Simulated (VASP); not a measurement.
# Dipole of a molecule for 6 assorted molecules

B3LYP, VASP 6.6.1. Vacuum between images (Å): 15; Starting geometry: molecule relaxed first with PBE; k mesh: 1 × 1 × 1. Cutoff, mesh and other numerical settings are chosen for each system.

| System | SMILES | Dipole moment (D) | HOMO under the vacuum level (eV) | HOMO-LUMO gap (eV) |
|---|---|---|---|---|
| CF₄ | FC(F)(F)F | 0.00 | 12.43 | 12.18 |
| SiS | [Si-]#[S+] | 1.85 | 7.85 | 5.28 |
| ScHCl₂O | [OH][Sc]([Cl])[Cl] | ? | ? | ? |
| AgCl | [Cl][Ag] | 5.42 | 7.40 | 3.82 |
| CH₂IBr | BrCI | 1.29 | 7.40 | 5.39 |
| CsI | [I][Cs] | 11.32 | 5.20 | 3.74 |

What does the same calculation give for ScHCl₂O?

## Answer

Dipole moment (D): 2.97; HOMO under the vacuum level (eV): 8.58; HOMO-LUMO gap (eV): 5.52.

## Input for SiS

INCAR:
```
PREC = Accurate
ENCUT = 470
EDIFF = 1E-7
ISMEAR = 0
SIGMA = 0.01
LREAL = F
LASPH = T
ALGO = All
NELM = 120
LWAVE = F
LCHARG = F
GGA = B3
LHFCALC = T
AEXX = 0.2
AGGAX = 0.72
AGGAC = 0.81
ALDAC = 0.19
ISYM = 0
PRECFOCK = Fast
ISEARCH = 1
HFRCUT = -1
IDIPOL = 4
DIPOL = 0.5 0.5 0.5
LDIPOL = T
LVHAR = T
```

KPOINTS:
```
Automatic mesh
0
Gamma
  1 1 1
  0 0 0
```

POSCAR:
```
SiS
1.0
   16.9500000000      0.0000000000      0.0000000000
    0.0000000000     16.9500000000      0.0000000000
    0.0000000000      0.0000000000     16.9500000000
Si S
1 1
Direct
    0.4999999999      0.5000000000      0.4425808197
    0.5000000001      0.5000000000      0.5574191803
```

Commands:
```
cat potpaw_PBE.64/Si/POTCAR potpaw_PBE.64/S/POTCAR > POTCAR
mpirun -np 4 vasp_gam > vasp.out
```

Run times: 6 timed runs behind this (inputs of 2 to 5 atoms) took 3.2 to 22 min of wall time each (median 7.2 min), on 4 MPI ranks of various AMD EPYC and Intel Xeon processors. The hosts were shared with other jobs, which can slow a run.
